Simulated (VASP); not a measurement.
Take Li2Se (antifluorite), without spin-orbit terms, in VASP with PAW potentials, and its band gap.

Task: One run gives 3.15 eV. Which level is it?
A. LDA (own cell)
B. RPBE (own cell)
C. rev-vdW-DF2 (own cell)
D. r2SCAN (own cell)

Result: B, RPBE (own cell).  The others give 3.45 (r2SCAN (own cell)), 2.74 (LDA (own cell)), 2.94 (rev-vdW-DF2 (own cell)).

Only levels that ran to the end are used. Left out are those held back, those with too coarse a band path, GW runs whose mesh misses a band edge, hybrids' fits of cells that aren't cubic and levels without matching references; a question may draw on a part of the rest.

The compound is Li2Se in the antifluorite structure.
